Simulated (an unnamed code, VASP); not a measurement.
# Cross-check of InP between VASP and the unnamed code, part 2 of 2

One calculation is typed for both programs; each brings its own data sets. How far apart do they land? The cell is taken from a series of runs on this material, whose earlier steps may have relaxed, scaled, displaced or heated it; both programs get it as it stands.

VASP 6.6.1 and the unnamed code.

So far: The starting structure; VASP: zone-centre phonons, PBE, pair 1.

## 3. The unnamed code: zone-centre phonons, PBE, pair 1

Level of this step: the unnamed code beside VASP: Kohn-Sham DFT, plane waves, PBE (unnamed code).

The unnamed code runs on its PAW soft_1 files.

The same cell, functional and mesh now go to the unnamed code, which takes its cutoff from its data sets.

File input.yaml:

```yaml
crystal:
  lattice:
    - [4.2224802749, 0.0, 0.0]
    - [-2.1112401374, 3.5836396814, 0.0]
    - [0.0, 0.0, 24.8]
  atoms:
    - { symbol: In, position: [0.3319775903, 0.6639551807, 0.4138851926] }
    - { symbol: P, position: [0.6680224097, 0.3360448193, 0.3925664203] }
  periodic: [true, true, false]
kpoints:
  mp_grid: { grid: [9, 9, 1] }
hamiltonian:
  xc: pbe
  pseudopotentials: { kind: paw, paw: { folder: soft_1 } }
scf:
  occupations: { method: fixed }
output:
  eigenvalues: true
phonons:
  method: dfpt
```

The run is started by

```sh
dft run input.yaml --threads 4 --pin off --max-ram 16384MiB --backend cpu --events-out ev --progress --plain --runs-dir out
```

Numbers of over 12 decimals in the logs are rounded to 6 here.

The program printed:

```text
zone centre: on kpoints.mp_grid the ground state, and the responses unless they are solved on pairs of k-points, stand on 25 of the mesh's 81 k-points, reduced under 2 symmetry operations, with k and −k counted as one. Each operation leaves every solved displacement unchanged or reverses it
Engine: dft, aarch64-unknown-linux-gnu
Pseudopotentials: kind: paw
Pseudopotential: In, paw, valence charge 13, recommended cutoff 420 eV (normal), soft_1/In.paw
Pseudopotential: P, paw, valence charge 5, recommended cutoff 420 eV (normal), soft_1/P.paw
Functional definition: PBE
  parameter kappa = 0.804
  parameter beta = 0.066725
  exchange = pbe_x(kappa = kappa, mu = beta*pi^2/3)
  correlation = pbe_c(beta = beta)
Crystal: 2 atoms, lattice volume = 375.270 Å³
Basis set: ecut = 420 eV, 7251 PW (Γ), exchange–correlation on 60×60×360 points (8 copies of the dense FFT grid, shifted against one another)
Bands: 13, of which v1, the nominal top of the filled ones, is band 9 counted from 1 (8 counted from 0)
Symmetry: 2 space group operations
k-points: 25 of 81 (time reversal used)
Non-local potential: In, projectors of the file, l = 0: 2, l = 1: 2, l = 2: 2, l = 3: 1
Non-local potential: P, projectors of the file, l = 0: 2, l = 1: 2, l = 2: 1
PAW form: soft (Blöchl's): semilocal exchange-correlation on the pseudo side does not see the compensation charge
PAW one-centre angular grid: In, 590 points (default); XC on 64 Gauss nodes
PAW one-centre angular grid: P, 110 points (default); XC on 64 Gauss nodes
Initial density: superposition of atomic densities (neutral atoms: chi_scale 0, normalization atom)
Initial wavefunctions: pseudopotential atomic-orbital guess
Functional: x = pbe(κ = 0.804, μ = 0.219515), c = pbe(β = 0.066725)
SCF iter   1: F=—  HF=-6353.867056 eV  |F-HF|=—  |Δ(HF+E_count)|=         —  Δρ=1.60e-2  dr2=2.56e0  ethr=3.10e-3  ⟨swp⟩=7.6  Hψ=2313  notcnv=0  defer=50
preconditioner: auto → none  [insulator: Δε(μ)=1.700 eV  Ē_g=13.744 eV  n_scr=12 (ndim 8)  ℏωp=8.1 eV  f_vac=0.771  ε∞_Penn≈1.4]
SCF iter   2: F=—  HF=-6353.629811 eV  |F-HF|=—  |Δ(HF+E_count)|=   2.37e-1  Δρ=1.15e-2  dr2=2.48e0  ethr=3.10e-3  ⟨swp⟩=4.8  Hψ=1080  notcnv=0  defer=45
SCF iter   3: F=—  HF=-6353.243384 eV  |F-HF|=—  |Δ(HF+E_count)|=   3.86e-1  Δρ=5.08e-3  dr2=2.66e-1  ethr=3.10e-3  ⟨swp⟩=4.5  Hψ=1069  notcnv=0  defer=50
SCF iter   4: F=—  HF=-6353.197113 eV  |F-HF|=—  |Δ(HF+E_count)|=   4.63e-2  Δρ=2.49e-3  dr2=2.50e-2  ethr=1.48e-3  ⟨swp⟩=2.6  Hψ=611  notcnv=0  defer=50
SCF iter   5: F=—  HF=-6353.197103 eV  |F-HF|=—  |Δ(HF+E_count)|=   1.06e-5  Δρ=5.80e-4  dr2=4.43e-3  ethr=1.39e-4  ⟨swp⟩=3.6  Hψ=732  notcnv=0  defer=50
SCF iter   6: F=—  HF=-6353.196352 eV  |F-HF|=—  |Δ(HF+E_count)|=   7.51e-4  Δρ=1.52e-4  dr2=2.81e-4  ethr=2.46e-5  ⟨swp⟩=3.6  Hψ=705  notcnv=0  defer=50
SCF iter   7: F=—  HF=-6353.196324 eV  |F-HF|=—  |Δ(HF+E_count)|=   2.73e-5  Δρ=3.67e-5  dr2=7.60e-6  ethr=1.56e-6  ⟨swp⟩=2.9  Hψ=607  notcnv=0  defer=50
SCF iter   8: F=—  HF=-6353.196325 eV  |F-HF|=—  |Δ(HF+E_count)|=   1.33e-8  Δρ=9.39e-6  dr2=8.37e-7  ethr=4.22e-8  ⟨swp⟩=3.0  Hψ=692  notcnv=0  defer=50
SCF iter   9: F=—  HF=-6353.196267 eV  |F-HF|=—  |Δ(HF+E_count)|=   5.76e-5  Δρ=3.59e-6  dr2=1.80e-7  ethr=4.65e-9  ⟨swp⟩=2.4  Hψ=588  notcnv=0  defer=50
SCF iter  10: F=—  HF=-6353.196267 eV  |F-HF|=—  |Δ(HF+E_count)|=   2.93e-8  Δρ=3.07e-7  dr2=5.42e-10  ethr=9.99e-10  ⟨swp⟩=3.0  Hψ=594  notcnv=0  defer=50
SCF iter  11: F=-6353.196267 eV  HF=-6353.196267 eV  |F-HF|=3.18e-11  |Δ(HF+E_count)|=  3.17e-10  Δρ=1.28e-7  dr2=5.07e-11  ethr=1.00e-12  ⟨swp⟩=23.0  Hψ=4457  notcnv=0
SCF 1 converged in 11 iterations: F = -6353.196267 eV  dr2 = 5.07e-11
  greatest PAW one-centre occupation: 0.982 electrons in one spin orbital (limit 2), on the In atom at site 0 (counted from 0), in its partial waves of l = 2
DFPT response loops at Γ: preconditioner auto → none (the input reference at scf.mixing.eps_inf says where Resta's filter doesn't serve); β = 0.50; Broyden in place of MSR1
SCF converged after 11 iterations
Free energy (F): -6353.196267 eV
Harris-Foulkes:  -6353.196267 eV  (|F-HF|=3.18e-11)
Internal energy: -6353.196267 eV  (E = F + TS)
E sigma→0 (E₀):  -6353.196267 eV
Fermi energy:    -5.160034 eV
--- Per-component energies (eV) ---
  E_band       = -262.686100
  E_kinetic    = 285.120945
  E_local      = -11981.258126  (includes V_loc(G=0)·N_el)
  E_nonlocal   = 359.516024
  E_hartree    = 5753.508811
  E_xc         = -214.403758
  E_vxc        = -148.356940  (∫ρ·V_xc dr)
  E_paw        = -4767.409973  (= ΣΔE_a)
  E_vpaw       = -284.725571  (= ΣTr[D̂ρ^β])
  E_aug_tail   = 0.000151  (compensation charges beyond the density's cutoff)
  E_ewald      = 4211.729660
  E_smearing   = -0.000000  (= −TS)
  E_closure    = 0.000000  (closes the sum)
  Σ components = -6353.196267   (vs F -6353.196267, Δ=0.00e0)
--- Band table (eV; the first three rows and the last of 25) ---
  k-point 0: bands = [... 5 lower, -15.2583, -7.1698, -5.3447, -5.1916, -3.8882, -1.6612 (-1.6613°), -0.2547, -0.1279]
  k-point 1: bands = [... 5 lower, -15.1480, -7.1971, -6.0805, -5.5565, -3.1382, -1.5275 (-1.5276°), -0.2731, -0.0861]
  k-point 2: bands = [... 5 lower, -14.8303, -8.0308, -6.3985, -6.0085, -2.6863, -1.5459 (-1.5459°), -0.0749, 0.3327]
  k-point 24: bands = [... 5 lower, -14.1746, -9.6314, -7.2136, -5.7299, -2.5788, -0.3990 (-0.3990°), 0.1198, 0.9597]
  ° read free of the cell's end (the report's vacuum.weakly_bound_levels)
--- Phonons (Γ-DFPT): 6 representative perturbations + reference, on 25 of 81 k-points (Σ response iterations 21) ---
  k mesh reduced under 2 symmetry operations, with k and −k counted as one. Each operation leaves every solved displacement unchanged or reverses it
  ASR residual: 1.016e-4 → 0.000e0 eV/Å²; symmetrization residual: 8.924e-6 eV/Å²
  ASR residual per site (eV/Å²): 1.02e-4 6.31e-5
  Γ frequencies (cm⁻¹): 0.00 0.00 0.00 138.51 342.80 342.80
  non-analytic LO–TO correction: not included (Born effective charges unavailable; polar crystals: no LO–TO splitting at Γ)
```

Run time: 19 s. Hardware: 4 threads of Arm Neoverse V2, shared host; peak memory 0.97 GiB.

## 4. Comparison

Known differences besides the potentials themselves: fixed occupations in the unnamed code, narrow Gaussian smearing in VASP; the unnamed code cuts the interaction across the vacuum, VASP repeats the sheet without a dipole correction; the cutoff is 420 eV in the unnamed code and 500 eV in VASP. Total energies have different zeros and are not compared.

Both answers:

```csv
quantity,unnamed code,VASP,difference
optical mode 1 (cm⁻¹),138.5,138.7,-0.14 %
optical mode 2 to 3 (cm⁻¹),342.8,340.5,+0.69 %
```

Modes are paired by rising frequency, not by their patterns, so a pair may set unlike modes beside each other; they are those without the splitting of longitudinal modes. Where the cell holds vacuum, a pressure given here is an average over it and none of the material.

## 5. VASP: zone-centre phonons, PBE, pair 2

Second derivatives magnify differences that forces hide, and they need a tight electronic threshold.

File INCAR:

```
SYSTEM = InP
PREC = Accurate
ENCUT = 500
EDIFF = 1E-08
NELM = 120
ISMEAR = 0
SIGMA = 0.01
LREAL = .FALSE.
ALGO = Normal
GGA = PE
NBANDS = 15
LORBIT = 11
LWAVE = .FALSE.
LCHARG = .FALSE.
ISIF = 2
IBRION = 8
LASPH = .TRUE.
GGA_COMPAT = .FALSE.
EFERMI = MIDGAP
NELMDL = -8
KPAR = 2
```

File POSCAR:

```
InP
1.0
    4.1802554722      0.0000000000      0.0000000000
   -2.0901277361      3.6567751851      0.0000000000
    0.0000000000      0.0000000000     24.8000000000
In P
1 1
Direct
    0.3339765467      0.6679530934      0.4134922730
    0.6660234533      0.3320469066      0.3929593399
```

File KPOINTS:

```
Automatic mesh
0
Gamma
9 9 1
0 0 0
```

Potentials, in the order of the species: In_d and P (PBE family, release 64).

The run is started by

```sh
mpirun -np 2 vasp_std
```

The program printed:

```text
[... set-up lines as in an earlier step ...]
 entering main loop
       N       E                     dE             d eps       ncg     rms          rms(c)
DAV:   1     0.105986888243E+03    0.10599E+03   -0.63885E+03   870   0.795E+02
DAV:   2     0.276473083061E+01   -0.10322E+03   -0.99326E+02   876   0.208E+02
DAV:   3    -0.786669702680E+01   -0.10631E+02   -0.10563E+02   964   0.741E+01
DAV:   4    -0.820569050186E+01   -0.33899E+00   -0.33846E+00   996   0.171E+01
[...]
DAV:  29    -0.754424869363E+01   -0.32828E-07   -0.24874E-10   676   0.107E-04    0.286E-05
DAV:  30    -0.754424872186E+01   -0.28231E-07   -0.46647E-10   683   0.613E-05    0.159E-05
DAV:  31    -0.754424872813E+01   -0.62678E-08    0.12342E-10   774   0.276E-05
   1 F= -.75442487E+01 E0= -.75442487E+01  d E =0.000000E+00
 Linear response reoptimize wavefunctions to high precision
DAV:   1    -0.754424873103E+01   -0.28990E-08    0.10879E-10   641   0.274E-05
DAV:   2    -0.754424873102E+01    0.59117E-11    0.16540E-10   809   0.107E-05
 Linear response DOF=           6
 Linear response progress:
[...]
RMM:  13    -0.492732281974E-01   -0.20474E-07   -0.86997E-08  1344   0.680E-05    0.649E-05
RMM:  14    -0.492731900643E-01    0.38133E-07   -0.40136E-08  1572   0.362E-05    0.559E-05
RMM:  15    -0.492731930976E-01   -0.30333E-08   -0.52024E-08  1645   0.190E-05    0.549E-05
 first order change of Fermi-energy  -0.36686E-02
 force on displaced ion       2 direction 2 :  -0.000 -10.132  -0.027
 Linear response progress:
  Degree of freedom:   6/  6
       N       E                     dE             d eps       ncg     rms          rms(c)
RMM:   1    -0.635679607021E-01   -0.63568E-01    0.46111E-02  1570   0.143E+00
RMM:   2    -0.635177718944E-01    0.50189E-04   -0.16321E-04  1402   0.406E-01    0.736E-02
RMM:   3    -0.637833237725E-01   -0.26555E-03   -0.83245E-04  1471   0.156E-01    0.393E-02
RMM:   4    -0.638369847849E-01   -0.53661E-04   -0.42703E-05  1547   0.458E-02    0.285E-02
[...]
RMM:  13    -0.638458812250E-01   -0.13363E-06   -0.42060E-08  1439   0.316E-04    0.531E-05
RMM:  14    -0.638461412848E-01   -0.26006E-06    0.26173E-08  1559   0.262E-04    0.359E-05
RMM:  15    -0.638461497132E-01   -0.84284E-08   -0.31146E-08  1520   0.141E-04    0.723E-05
 first order change of Fermi-energy  -0.64102E+00
 force on displaced ion       2 direction 3 :  -0.000  -0.020  -1.627
 Linear response finished
```

From OUTCAR (step 5):

```text
  Total        0.4136617      0.1436903     -0.0136154      0.0000000      0.0000393      0.0000000
  in kB        1.7482483      0.6072748     -0.0575425      0.0000000      0.0001660      0.0000000
  external PRESSURE =       0.7659935 kB  Pullay stress =       0.0000000 kB

 POSITION                                       TOTAL-FORCE (eV/Angst)
 -----------------------------------------------------------------------------------
      0.00000      2.44255     10.25461        -0.000000     -0.000490      0.003842
      2.09013      1.21422      9.74539         0.000000      0.000490     -0.003842
 -----------------------------------------------------------------------------------
    total drift:                               -0.000031     -0.000406     -0.000383

[... 1 part as in an earlier step ...]

[... 1 further part left out ...]
```

## 6. The unnamed code: zone-centre phonons, PBE, pair 2

The same cell, functional and mesh now go to the unnamed code, which takes its cutoff from its data sets.

The cell is taken from a series of runs on this material, whose earlier steps may have relaxed, scaled, displaced or heated it; both programs get it as it stands.

input.yaml, the sections that differ from step 3:

```yaml
crystal:
  lattice:
    - [4.1802554722, 0.0, 0.0]
    - [-2.0901277361, 3.6567751851, 0.0]
    - [0.0, 0.0, 24.8]
  atoms:
    - { symbol: In, position: [0.3339765467, 0.6679530934, 0.413492273] }
    - { symbol: P, position: [0.6660234533, 0.3320469066, 0.3929593399] }
  periodic: [true, true, false]
# kpoints, hamiltonian, scf, output, phonons: as in step 3
```

The run is started by

```sh
dft run input.yaml --threads 4 --pin off --max-ram 16384MiB --backend cpu --events-out ev --progress --plain --runs-dir out
```

The program printed:

```text
[...]
Crystal: 2 atoms, lattice volume = 379.099 Å³
Basis set: ecut = 420 eV, 7357 PW (Γ), exchange–correlation on 60×60×360 points (8 copies of the dense FFT grid, shifted against one another)
Bands: 13, of which v1, the nominal top of the filled ones, is band 9 counted from 1 (8 counted from 0)
Symmetry: 2 space group operations
k-points: 25 of 81 (time reversal used)
[...]
k-point 2: bands = [... 5 lower, -14.8363, -8.1508, -6.4018, -5.9115, -2.6459, -1.5071 (-1.5071°), -0.1529, 0.2764]
  k-point 24: bands = [... 5 lower, -14.1462, -9.6319, -7.2707, -5.6953, -2.5725, -0.6435 (-0.6435°), -0.0034, 0.8780]
  ° read free of the cell's end (the report's vacuum.weakly_bound_levels)
[...]
ASR residual: 5.561e-5 → 0.000e0 eV/Å²; symmetrization residual: 2.320e-5 eV/Å²
  ASR residual per site (eV/Å²): 5.56e-5 2.70e-5
  Γ frequencies (cm⁻¹): 0.00 0.00 0.00 134.02 338.26 338.39
[...]
[key lines of the parts left out:]
SCF converged after 12 iterations
Free energy (F): -6353.203108 eV
Fermi energy:    -5.156404 eV
```

Wall time 22 s (4 threads of Arm Neoverse V2, shared host); peak memory 0.98 GiB.

## 7. Differences

Compared:

```csv
quantity,unnamed code,VASP,difference
optical mode 1 (cm⁻¹),134.0,134.6,-0.40 %
optical mode 2 to 3 (cm⁻¹),338.3,336.1,+0.65 %
```

Modes are paired by rising frequency, not by their patterns, so a pair may set unlike modes beside each other; they are those without the splitting of longitudinal modes. Where the cell holds vacuum, a pressure given here is an average over it and none of the material.

## 8. VASP: zone-centre phonons, PBE, pair 3

Second derivatives magnify differences that forces hide, and they need a tight electronic threshold.

INCAR is that of step 5.

File POSCAR:

```
InP
1.0
    4.2224802749      0.0000000000      0.0000000000
   -2.1112401374      3.6202074332      0.0000000000
    0.0000000000      0.0000000000     24.8000000000
In P
1 1
Direct
    0.3326786068      0.6653572137      0.4134922379
    0.6673213931      0.3346427863      0.3929593750
```

KPOINTS is that of step 5.

The run is started by

```sh
mpirun -np 2 vasp_std
```

The program printed:

```text
[... set-up lines as in an earlier step ...]
 entering main loop
       N       E                     dE             d eps       ncg     rms          rms(c)
DAV:   1     0.111760207663E+03    0.11176E+03   -0.63598E+03   830   0.798E+02
DAV:   2     0.359939851983E+01   -0.10816E+03   -0.10481E+03   876   0.210E+02
DAV:   3    -0.786757825407E+01   -0.11467E+02   -0.11398E+02  1008   0.762E+01
DAV:   4    -0.820533468828E+01   -0.33776E+00   -0.33694E+00   960   0.171E+01
[...]
DAV:  29    -0.754426341462E+01   -0.45880E-07   -0.48539E-10   683   0.866E-05    0.765E-05
DAV:  30    -0.754426345245E+01   -0.37831E-07   -0.66968E-10   683   0.121E-04    0.236E-05
DAV:  31    -0.754426345769E+01   -0.52346E-08    0.12675E-10   767   0.432E-05
   1 F= -.75442635E+01 E0= -.75442635E+01  d E =0.000000E+00
 Linear response reoptimize wavefunctions to high precision
DAV:   1    -0.754426346288E+01   -0.51959E-08    0.98591E-11   662   0.324E-05
DAV:   2    -0.754426346280E+01    0.85947E-10    0.18171E-10   788   0.130E-05
 Linear response DOF=           6
 Linear response progress:
[...]
RMM:  11    -0.492380773272E-01    0.94989E-07    0.13115E-07  1542   0.286E-04    0.231E-04
RMM:  12    -0.492380890766E-01   -0.11749E-07   -0.27392E-07  1484   0.108E-04    0.174E-04
RMM:  13    -0.492380852618E-01    0.38148E-08   -0.92285E-08  1363   0.694E-05    0.275E-05
 first order change of Fermi-energy  -0.11076E-02
 force on displaced ion       2 direction 2 :  -0.000 -10.140   0.017
 Linear response progress:
  Degree of freedom:   6/  6
       N       E                     dE             d eps       ncg     rms          rms(c)
RMM:   1    -0.636362165040E-01   -0.63636E-01    0.46138E-02  1573   0.143E+00
RMM:   2    -0.635887105288E-01    0.47506E-04   -0.16126E-04  1401   0.406E-01    0.736E-02
RMM:   3    -0.638551624460E-01   -0.26645E-03   -0.83239E-04  1472   0.156E-01    0.393E-02
RMM:   4    -0.639095278948E-01   -0.54365E-04   -0.42691E-05  1548   0.458E-02    0.285E-02
[...]
RMM:  15    -0.639188481401E-01    0.14316E-07   -0.11084E-07  1474   0.137E-04    0.676E-05
RMM:  16    -0.639188670067E-01   -0.18867E-07   -0.10665E-07  1571   0.850E-05    0.467E-05
RMM:  17    -0.639188714755E-01   -0.44688E-08   -0.61771E-08  1574   0.579E-05    0.176E-05
 first order change of Fermi-energy  -0.64210E+00
 force on displaced ion       2 direction 3 :   0.000   0.024  -1.628
 Linear response finished
```

Parts of OUTCAR (step 8):

```text
  Total        0.1459810      0.4120787     -0.0134359      0.0000000      0.0001363      0.0000000
  in kB        0.6169561      1.7415581     -0.0567837      0.0000000      0.0005760      0.0000000
  external PRESSURE =       0.7672435 kB  Pullay stress =       0.0000000 kB

 POSITION                                       TOTAL-FORCE (eV/Angst)
 -----------------------------------------------------------------------------------
     -0.00000      2.40873     10.25461         0.000000      0.000479      0.003528
      2.11124      1.21148      9.74539        -0.000000     -0.000479     -0.003528
 -----------------------------------------------------------------------------------
    total drift:                               -0.000000      0.000381     -0.001025

[... 1 part as in an earlier step ...]

[... 1 further part left out ...]
```

## 9. The unnamed code: zone-centre phonons, PBE, pair 3

The same cell, functional and mesh now go to the unnamed code, which takes its cutoff from its data sets.

The cell is taken from a series of runs on this material, whose earlier steps may have relaxed, scaled, displaced or heated it; both programs get it as it stands.

input.yaml, the sections that differ from step 6:

```yaml
crystal:
  lattice:
    - [4.2224802749, 0.0, 0.0]
    - [-2.1112401374, 3.6202074332, 0.0]
    - [0.0, 0.0, 24.8]
  atoms:
    - { symbol: In, position: [0.3326786068, 0.6653572137, 0.4134922379] }
    - { symbol: P, position: [0.6673213932, 0.3346427863, 0.392959375] }
  periodic: [true, true, false]
# kpoints, hamiltonian, scf, output, phonons: as in step 6
```

The run is started by

```sh
dft run input.yaml --threads 4 --pin off --max-ram 16384MiB --backend cpu --events-out ev --progress --plain --runs-dir out
```

The program printed:

```text
[...]
Crystal: 2 atoms, lattice volume = 379.099 Å³
Basis set: ecut = 420 eV, 7337 PW (Γ), exchange–correlation on 60×60×360 points (8 copies of the dense FFT grid, shifted against one another)
Bands: 13, of which v1, the nominal top of the filled ones, is band 9 counted from 1 (8 counted from 0)
Symmetry: 2 space group operations
k-points: 25 of 81 (time reversal used)
[...]
k-point 2: bands = [... 5 lower, -14.8248, -8.0907, -6.3885, -6.0034, -2.7121, -1.5349 (-1.5348°), -0.1145, 0.2938]
  k-point 24: bands = [... 5 lower, -14.1685, -9.6437, -7.2434, -5.7089, -2.5726, -0.5513 (-0.5513°), 0.0642, 0.9103]
  ° read free of the cell's end (the report's vacuum.weakly_bound_levels)
[...]
ASR residual: 1.325e-4 → 0.000e0 eV/Å²; symmetrization residual: 3.635e-5 eV/Å²
  ASR residual per site (eV/Å²): 1.33e-4 9.72e-5
  Γ frequencies (cm⁻¹): 0.00 0.00 0.00 134.02 338.21 338.44
[...]
[key lines of the parts left out:]
SCF converged after 12 iterations
Free energy (F): -6353.203114 eV
Fermi energy:    -5.156406 eV
```

Wall time 21 s (4 threads of Arm Neoverse V2, shared host); peak memory 0.97 GiB.

## 10. Differences

The two programs side by side:

```
             quantity  unnamed  VASP  difference
optical mode 1 (cm⁻¹)   134.0  134.6     -0.44 %
optical mode 2 (cm⁻¹)   338.2  336.0     +0.65 %
optical mode 3 (cm⁻¹)   338.4  336.2     +0.67 %
```

Modes are paired by rising frequency, not by their patterns, so a pair may set unlike modes beside each other; they are those without the splitting of longitudinal modes. Where the cell holds vacuum, a pressure given here is an average over it and none of the material.

## 11. Outcome

```yaml
r_m_s_difference_of_the_optical_zone_centre_modes_each_program_s_sorted_by_frequency_zone_centre_phonons_pbe_pair_1: 1.9 cm⁻¹
difference_in_optical_mode_2_to_3_zone_centre_phonons_pbe_pair_1: +0.7 %
r_m_s_difference_of_the_optical_zone_centre_modes_each_program_s_sorted_by_frequency_zone_centre_phonons_pbe_pair_2: 1.8 cm⁻¹
difference_in_optical_mode_2_to_3_zone_centre_phonons_pbe_pair_2: +0.7 %
r_m_s_difference_of_the_optical_zone_centre_modes_each_program_s_sorted_by_frequency_zone_centre_phonons_pbe_pair_3: 1.8 cm⁻¹
difference_in_optical_mode_3_zone_centre_phonons_pbe_pair_3: +0.7 %
```

In words: The r.m.s. difference of the optical zone-centre modes, each program's sorted by frequency is 1.9 cm⁻¹ (zone-centre phonons, PBE, pair 1). Among the rows given in per cent, the largest difference of the zone-centre phonons, PBE, pair 1 pair is in optical mode 2 to 3, +0.7 %. Among the rows given in per cent, the largest difference of the zone-centre phonons, PBE, pair 2 pair is in optical mode 2 to 3, +0.7 %. Among the rows given in per cent, the largest difference of the zone-centre phonons, PBE, pair 3 pair is in optical mode 3, +0.7 %. Such differences can come from data sets, numerical settings and the points named under the comparisons, not from the functional's error against experiment.

[Lines on the potential files, build, host, timing and source positions are cut from VASP's logs without a mark.]

[Logs are printed without paths, hosts, clocks, repeated set-up lines and the standing remarks that a program may print on its own settings, such as how far it seeks lower states.]

[Hosts, paths, dates, database ids (printed as entryN), source tags and the programs' standing remarks are cut or masked in the printed files.]

[VASP runs that did not converge can be left out without a line of their own.]
